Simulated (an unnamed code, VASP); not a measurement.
# H27C16F7 (amorphous poly(vinyl fluoride) at 300 K): VASP beside the unnamed code, part 2 of 2

One calculation is typed for both programs; each brings its own data sets. How far apart do they land? Of the first pair: The cell is taken from a series of runs on this material, whose earlier steps may have relaxed, scaled, displaced or heated it; both programs get it as it stands.

VASP 6.6.1 and the unnamed code.

So far. Step 3 (VASP: single point, RPBE with D3(BJ), pair 1): The run ends at a pressure of 5.53 GPa, with forces up to 5.2 eV/Å.

**5. VASP: single point, RPBE with D3(BJ), pair 2**

Level of this step: RPBE with D3(BJ); plane waves and PAW (C, F, H) (VASP).

With cell and atoms fixed, the geometry can't cause a difference; cores, projectors, grids and the points listed under the comparison can.

Contents of INCAR:

```
SYSTEM = H27C16F7
PREC = Accurate
ENCUT = 600
EDIFF = 1E-06
NELM = 120
ISMEAR = 0
SIGMA = 0.01
LREAL = Auto
ALGO = Normal
GGA = RP
IVDW = 12
NBANDS = 216
LORBIT = 11
LWAVE = .FALSE.
LCHARG = .FALSE.
ISIF = 2
LASPH = .TRUE.
GGA_COMPAT = .FALSE.
EFERMI = MIDGAP
NCORE = 2
```

Contents of POSCAR:

```
H27C16F7
1.0
    9.6556800000      0.0000000000      0.0000000000
    0.0000000000      9.6556800000      0.0000000000
    0.0000000000      0.0000000000      9.6556800000
C F H
32 14 54
Direct
    0.6896400000      0.5782000000      0.6206400000
    0.6052300000      0.6696500000      0.5229200000
    0.6863400000      0.7181400000      0.3972600000
    0.5974200000      0.7932900000      0.2914400000
    0.6751700000      0.8291500000      0.1596100000
    0.5810400000      0.8729200000      0.0417100000
    0.6546200000      0.8953700000      0.9030400000
    0.7330800000      0.0312600000      0.8926200000
    0.7626800000      0.0813000000      0.7462900000
    0.7998300000      0.2343600000      0.7412500000
    0.9364900000      0.2707200000      0.8126200000
    0.9339400000      0.3976400000      0.9069900000
    0.8768200000      0.3725900000      0.0524000000
    0.9472700000      0.2561100000      0.1327300000
    0.9398800000      0.2680600000      0.2897800000
    0.0086600000      0.1469600000      0.3622400000
    0.4541200000      0.5214900000      0.0560900000
    0.3975600000      0.3742100000      0.0467600000
    0.3607100000      0.3080600000      0.1850400000
    0.4800500000      0.2970500000      0.2866600000
    0.4511300000      0.2189200000      0.4214000000
    0.3542300000      0.2924600000      0.5215400000
    0.3464400000      0.2351300000      0.6684700000
    0.2805100000      0.0926900000      0.6842500000
    0.2791800000      0.0423300000      0.8336000000
    0.1916400000      0.9151100000      0.8673700000
    0.2195900000      0.7857600000      0.7817500000
    0.1459100000      0.7823400000      0.6424300000
    0.1890400000      0.6588100000      0.5557500000
    0.1044200000      0.6362800000      0.4250300000
[... 64 atom lines left out ...]
    0.1420100000      0.5421500000      0.3747100000
    0.9955100000      0.6197700000      0.4532600000
    0.0629900000      0.8489400000      0.3655000000
    0.1048500000      0.6356700000      0.1347100000
    0.0399000000      0.8083600000      0.1156500000
    0.9396100000      0.6811600000      0.2017700000
```

Contents of KPOINTS:

```
Automatic mesh
0
Gamma
1 1 1
0 0 0
```

The projector-augmented-wave data sets are C, F and H (PBE family, release 64).

Command:

```bash
$ mpirun -np 8 vasp_gam
```

Numbers of over 12 decimals in the logs are rounded to 6 here.

The log of the run:

```text
[banner, memory and clock lines left out]
running    8 mpi-ranks, on    1 nodes
[...]
[... a notice as in an earlier step ...]

 LDA part: xc-table for (Slater+PW92), standard interpolation
 POSCAR, INCAR and KPOINTS ok, starting setup
[...]
entering main loop
       N       E                     dE             d eps       ncg     rms          rms(c)
DAV:   1     0.229944404897E+04    0.22994E+04   -0.16572E+05   432   0.138E+03
DAV:   2    -0.337309097629E+03   -0.26368E+04   -0.24991E+04   536   0.316E+02
DAV:   3    -0.569817866441E+03   -0.23251E+03   -0.23049E+03   544   0.964E+01
DAV:   4    -0.574671489541E+03   -0.48536E+01   -0.48387E+01   544   0.154E+01
[...]
DAV:  16    -0.534535198697E+03    0.14918E-04   -0.18300E-05   544   0.250E-02    0.507E-03
DAV:  17    -0.534535197759E+03    0.93812E-06   -0.17800E-05   552   0.157E-02    0.725E-03
DAV:  18    -0.534535197174E+03    0.58542E-06   -0.80850E-06   480   0.787E-03
   1 F= -.54881154E+03 E0= -.54881154E+03  d E =0.000000E+00
```

OUTCAR, selected parts (step 5):

```text
  FREE ENERGIE OF THE ION-ELECTRON SYSTEM (eV)
  ---------------------------------------------------
  free  energy   TOTEN  =      -548.8115448859 eV

  energy  without entropy=     -548.8115448859  energy(sigma->0) =     -548.81154489

[... 1 part as in an earlier step ...]
```

The run ends at a pressure of 0.66 GPa, with forces up to 0.27 eV/Å.

**6. The unnamed code: single point, RPBE with D3(BJ), pair 2**

The same cell, functional and mesh now go to the unnamed code, which takes its cutoff from its data sets.

The cell is taken from a series of runs on this material, whose earlier steps may have relaxed, scaled, displaced or heated it; both programs get it as it stands.

Contents of input.yaml:

```yaml
crystal:
  lattice:
    - [9.65568, 0.0, 0.0]
    - [0.0, 9.65568, 0.0]
    - [0.0, 0.0, 9.65568]
  atoms:
    - { symbol: C, position: [0.68964, 0.5782, 0.62064] }
    - { symbol: C, position: [0.60523, 0.66965, 0.52292] }
    - { symbol: C, position: [0.68634, 0.71814, 0.39726] }
    - { symbol: F, position: [0.74373, 0.59781, 0.33066] }
    - { symbol: C, position: [0.59742, 0.79329, 0.29144] }
    - { symbol: C, position: [0.67517, 0.82915, 0.15961] }
    - { symbol: F, position: [0.77117, 0.93817, 0.19053] }
    - { symbol: C, position: [0.58104, 0.87292, 0.04171] }
    - { symbol: C, position: [0.65462, 0.89537, 0.90304] }
    - { symbol: F, position: [0.74811, 0.78275, 0.88023] }
    - { symbol: C, position: [0.73308, 0.03126, 0.89262] }
    - { symbol: C, position: [0.76268, 0.0813, 0.74629] }
    - { symbol: F, position: [0.87392, 0.00181, 0.68814] }
    - { symbol: C, position: [0.79983, 0.23436, 0.74125] }
    - { symbol: C, position: [0.93649, 0.27072, 0.81262] }
    - { symbol: F, position: [0.03461, 0.29804, 0.70566] }
    - { symbol: C, position: [0.93394, 0.39764, 0.90699] }
    - { symbol: C, position: [0.87682, 0.37259, 0.0524] }
    - { symbol: F, position: [0.73233, 0.34264, 0.0418] }
    - { symbol: C, position: [0.94727, 0.25611, 0.13273] }
    - { symbol: C, position: [0.93988, 0.26806, 0.28978] }
    - { symbol: F, position: [0.79838, 0.27167, 0.33319] }
    - { symbol: C, position: [0.00866, 0.14696, 0.36224] }
    - { symbol: H, position: [0.72465, 0.48469, 0.56682] }
    - { symbol: H, position: [0.62724, 0.54686, 0.71024] }
    - { symbol: H, position: [0.78078, 0.63363, 0.65968] }
    - { symbol: H, position: [0.56662, 0.76206, 0.57692] }
    - { symbol: H, position: [0.5137, 0.61307, 0.48574] }
    - { symbol: H, position: [0.77599, 0.78115, 0.42844] }
    - { symbol: H, position: [0.55483, 0.88811, 0.33747] }
[... 64 atom lines left out ...]
    - { symbol: H, position: [0.14201, 0.54215, 0.37471] }
    - { symbol: H, position: [0.99551, 0.61977, 0.45326] }
    - { symbol: H, position: [0.06299, 0.84894, 0.3655] }
    - { symbol: H, position: [0.10485, 0.63567, 0.13471] }
    - { symbol: H, position: [0.0399, 0.80836, 0.11565] }
    - { symbol: H, position: [0.93961, 0.68116, 0.20177] }
kpoints:
  mp_grid: { grid: [1, 1, 1] }
hamiltonian:
  xc: rpbe
  dispersion: d3bj
scf:
  occupations: { method: fixed }
output:
  forces: true
  stress: true
  populations: true
  dos:
    method: { smearing: { sigma: 0.15 } }
    de: 0.1
    projected: { site_lists: { C: [C], F: [F], H: [H] } }
  eigenvalues: true
  write_density: true
  write_potential: true
  volumetric_format: npy
```

Command:

```bash
$ dft run input.yaml --threads 4 --pin off --max-ram 8192MiB --backend cpu --events-out ev --progress --plain --runs-dir out
```

The log of the run:

```text
[...]
Crystal: 100 atoms, lattice volume = 900.220 Å³
Basis set: ecut = 420 eV, 17557 PW (Γ), exchange–correlation on 144×144×144 points (8 copies of the dense FFT grid, shifted against one another)
Bands: 240, of which v1, the nominal top of the filled ones, is band 140 counted from 1 (139 counted from 0)
Symmetry: 1 space group operations
[...]
k-points: 1
[...]
--- Löwdin populations: 100 sites ---
  site symbol       q [e]
     0      C      4.4410
     1      C      4.2503
     2      C      3.7926
     3      F      7.3203
     4      C      4.2854
     5      C      3.7864
     6      F      7.3227
     7      C      4.2847
[...]
96      H      0.8237
    97      H      0.8139
    98      H      0.8086
    99      H      0.8086
  spilling = 0.010976 (of n_electrons = 280.000000)
[key lines of the parts left out:]
SCF converged after 9 iterations
Free energy (F): -20301.355517 eV
Fermi energy:    -1.248091 eV
P = ⅓ Tr σ = 0.5823 GPa (5.823 kbar)
```

Run time: 2.8 s. Hardware: 4 threads of AMD EPYC 9R45 (Zen 5), shared host; peak memory 1.1 GiB.

**7. Side by side**

Compared:

| quantity | unnamed code | VASP | difference |
| --- | --- | --- | --- |
| pressure (GPa) | 0.58 | 0.66 | -0.07 |
| gap on the k mesh (eV) | 6.585 | 6.575 | +0.011 |

Forces on 7 of the 100 atoms, those with the largest forces and the largest differences (eV/Å; atoms numbered as in POSCAR):

```csv
atom,"unnamed code x, y, z","VASP x, y, z"
F36,"0.000, 0.002, 0.003","0.190, -0.136, -0.098"
F37,"-0.001, -0.001, 0.001","0.182, 0.045, -0.196"
F38,"0.004, 0.003, 0.001","-0.258, -0.051, -0.021"
F39,"0.002, 0.001, 0.001","-0.250, 0.008, 0.081"
F41,"0.000, 0.002, -0.001","-0.092, -0.229, -0.057"
F42,"-0.004, 0.001, -0.003","0.236, -0.010, 0.093"
F45,"0.000, -0.001, -0.002","-0.027, -0.223, 0.153"
```

The forces differ by 77 meV/Å r.m.s., where the r.m.s. force is 0.009 eV/Å in the unnamed code and 0.074 eV/Å in VASP: the atoms lie near their places of rest in the unnamed code, so a percentage would say little (all taken over all components). A gap on the mesh is an upper bound, since the band edges may lie between its points.

**8. The unnamed code: relaxation, RPBE with D3(BJ)**

This run makes the geometry at which the two programs are then compared.

The structure compared here is the end of the unnamed-code relaxation.

Contents of input.yaml:

```yaml
crystal:
  lattice:
    - [9.65568, 0.0, 0.0]
    - [0.0, 9.65568, 0.0]
    - [0.0, 0.0, 9.65568]
  atoms:
    - { symbol: C, position: [0.69599, 0.61598, 0.58926] }
    - { symbol: C, position: [0.6399, 0.73603, 0.51037] }
    - { symbol: C, position: [0.70897, 0.73529, 0.3677] }
    - { symbol: F, position: [0.74055, 0.60389, 0.32715] }
    - { symbol: C, position: [0.60671, 0.7825, 0.25144] }
    - { symbol: C, position: [0.69009, 0.79646, 0.12105] }
    - { symbol: F, position: [0.78603, 0.90215, 0.13818] }
    - { symbol: C, position: [0.59938, 0.8387, 0.00286] }
    - { symbol: C, position: [0.67258, 0.88358, 0.87429] }
    - { symbol: F, position: [0.78357, 0.80101, 0.8663] }
    - { symbol: C, position: [0.72236, 0.02827, 0.88303] }
    - { symbol: C, position: [0.77977, 0.08765, 0.74838] }
    - { symbol: F, position: [0.90698, 0.02728, 0.72049] }
    - { symbol: C, position: [0.80828, 0.24609, 0.75512] }
    - { symbol: C, position: [0.93128, 0.2788, 0.84904] }
    - { symbol: F, position: [0.04059, 0.30932, 0.76957] }
    - { symbol: C, position: [0.89911, 0.39453, 0.94315] }
    - { symbol: C, position: [0.83292, 0.35221, 0.08457] }
    - { symbol: F, position: [0.70967, 0.28729, 0.06254] }
    - { symbol: C, position: [0.93119, 0.26109, 0.16636] }
    - { symbol: C, position: [0.91152, 0.26174, 0.3223] }
    - { symbol: F, position: [0.77286, 0.25541, 0.36224] }
    - { symbol: C, position: [0.00483, 0.15248, 0.39025] }
    - { symbol: H, position: [0.6764, 0.51358, 0.53814] }
    - { symbol: H, position: [0.67084, 0.60727, 0.698] }
    - { symbol: H, position: [0.80508, 0.627, 0.60278] }
    - { symbol: H, position: [0.66318, 0.83982, 0.55708] }
    - { symbol: H, position: [0.52624, 0.72842, 0.50212] }
    - { symbol: H, position: [0.79775, 0.79767, 0.3677] }
    - { symbol: H, position: [0.55687, 0.87517, 0.2852] }
[... 64 atom lines left out ...]
    - { symbol: H, position: [0.10443, 0.52506, 0.40428] }
    - { symbol: H, position: [0.98847, 0.64203, 0.469] }
    - { symbol: H, position: [0.09038, 0.83302, 0.32327] }
    - { symbol: H, position: [0.07318, 0.54277, 0.17797] }
    - { symbol: H, position: [0.12961, 0.6924, 0.08285] }
    - { symbol: H, position: [0.97142, 0.68218, 0.15402] }
kpoints:
  mp_grid: { grid: [1, 1, 1] }
hamiltonian:
  xc: rpbe
  dispersion: d3bj
scf:
  occupations: { method: fixed }
output:
  forces: true
relax:
  f_tol: 0.05
  max_steps: 200
```

The log of the run:

```text
[...]
Crystal: 100 atoms, lattice volume = 900.220 Å³
Basis set: ecut = 420 eV, 17557 PW (Γ), exchange–correlation on 144×144×144 points (8 copies of the dense FFT grid, shifted against one another)
Bands: 240, of which v1, the nominal top of the filled ones, is band 140 counted from 1 (139 counted from 0)
Symmetry: 1 space group operations
[...]
k-points: 1
[...]
- { symbol: C, position: [0.189038, 0.658809, 0.555753] }
    - { symbol: F, position: [0.174105, 0.537646, 0.638725] }
    - { symbol: C, position: [0.104419, 0.636279, 0.425031] }
    - { symbol: C, position: [0.110275, 0.755340, 0.321937] }
    - { symbol: F, position: [0.252253, 0.791448, 0.297524] }
    - { symbol: C, position: [0.045007, 0.718394, 0.184159] }
[...]
- { symbol: H, position: [0.062990, 0.848936, 0.365504] }
    - { symbol: H, position: [0.104855, 0.635668, 0.134707] }
    - { symbol: H, position: [0.039901, 0.808355, 0.115648] }
    - { symbol: H, position: [0.939606, 0.681162, 0.201774] }
```

Run time: 18 s. Hardware: 4 threads of AMD EPYC 9R45 (Zen 5), shared host; peak memory 0.99 GiB.

**9. VASP: single point, RPBE with D3(BJ), pair 3**

The same cell, functional and mesh now go to VASP, with its own data sets.

Changes to INCAR since step 5:

```diff
@@ -2,3 +2,3 @@
 PREC = Accurate
-ENCUT = 600
+ENCUT = 520
 EDIFF = 1E-06
```

POSCAR is that of step 5.

KPOINTS is that of step 5.

Command:

```bash
$ mpirun -np 8 vasp_gam
```

The log of the run:

```text
[... set-up lines as in an earlier step ...]
 entering main loop
       N       E                     dE             d eps       ncg     rms          rms(c)
DAV:   1     0.207514940985E+04    0.20751E+04   -0.15513E+05   448   0.123E+03
DAV:   2    -0.364688099549E+03   -0.24398E+04   -0.23209E+04   536   0.301E+02
DAV:   3    -0.570311634598E+03   -0.20562E+03   -0.20383E+03   536   0.896E+01
DAV:   4    -0.574528369774E+03   -0.42167E+01   -0.42006E+01   560   0.142E+01
[...]
DAV:  16    -0.534350387416E+03    0.14799E-04   -0.18065E-05   536   0.249E-02    0.498E-03
DAV:  17    -0.534350386516E+03    0.90058E-06   -0.18287E-05   552   0.160E-02    0.727E-03
DAV:  18    -0.534350385939E+03    0.57692E-06   -0.83211E-06   488   0.763E-03
   1 F= -.54862673E+03 E0= -.54862673E+03  d E =0.000000E+00
```

OUTCAR, selected parts (step 9):

```text
  FREE ENERGIE OF THE ION-ELECTRON SYSTEM (eV)
  ---------------------------------------------------
  free  energy   TOTEN  =      -548.6267336513 eV

  energy  without entropy=     -548.6267336513  energy(sigma->0) =     -548.62673365

[... 1 part as in an earlier step ...]
```

The run ends at a pressure of 0.75 GPa, with forces up to 0.28 eV/Å.

**10. Differences**

What differs besides the data sets and the points named for the pairs above, as far as they apply: the cutoff is 420 eV in the unnamed code and 520 eV in VASP (PREC = Accurate, projectors in real space). Total energies have different zeros and are not compared.

Compared:

| quantity | unnamed code | VASP | difference |
| --- | --- | --- | --- |
| gap on the k mesh (eV) | 6.585 | 6.573 | +0.012 |

Forces on 7 of the 100 atoms, those with the largest forces and the largest differences (eV/Å; atoms numbered as in POSCAR):

| atom | unnamed code x, y, z | VASP x, y, z |
| --- | --- | --- |
| C11 | 0.001, 0.001, -0.002 | -0.178, -0.050, 0.186 |
| F36 | -0.001, 0.003, 0.003 | 0.199, -0.142, -0.101 |
| F37 | -0.002, -0.001, 0.002 | 0.185, 0.046, -0.196 |
| F38 | 0.004, 0.003, 0.001 | -0.266, -0.052, -0.021 |
| F39 | 0.002, 0.001, 0.001 | -0.258, 0.011, 0.082 |
| F41 | 0.000, 0.001, -0.001 | -0.099, -0.236, -0.061 |
| F45 | 0.000, -0.001, -0.002 | -0.023, -0.231, 0.154 |

The forces differ by 79 meV/Å r.m.s., where the r.m.s. force is 0.008 eV/Å in the unnamed code and 0.076 eV/Å in VASP: the atoms lie near their places of rest in the unnamed code, so a percentage would say little (all taken over all components). A gap on the mesh is an upper bound, since the band edges may lie between its points.

**11. Results**

| Quantity | Value |
| --- | --- |
| r.m.s. force difference (single point, RPBE with D3(BJ), pair 1) | 9.8 % of the r.m.s. force |
| r.m.s. force difference (single point, RPBE with D3(BJ), pair 2) | 77 meV/Å |
| r.m.s. force difference (single point, RPBE with D3(BJ), pair 3) | 79 meV/Å |

What this shows: The r.m.s. force difference is 79 meV/Å (single point, RPBE with D3(BJ), pair 3), beyond the 12 meV/Å picked in this series as the mark of a large difference. What causes the difference of the single point, RPBE with D3(BJ), pair 1 pair stays open here. What causes the difference of the single point, RPBE with D3(BJ), pair 2 pair stays open here. What causes the difference of the single point, RPBE with D3(BJ), pair 3 pair stays open here. Pairs 2 and 3 hold one cell, so they aren't independent. 1 further pair of this series is not shown here. How closely two codes agree says nothing of how well the functional describes the real material.

[Lines on the potential files, build, host, timing and source positions are cut from VASP's logs without a mark.]

[Logs are printed without paths, hosts, clocks, repeated set-up lines and the standing remarks that a program may print on its own settings, such as how far it seeks lower states.]

[Hosts, paths, dates, database ids (printed as entryN), source tags and the programs' standing remarks are cut or masked in the printed files.]

[VASP runs that did not converge can be left out without a line of their own.]
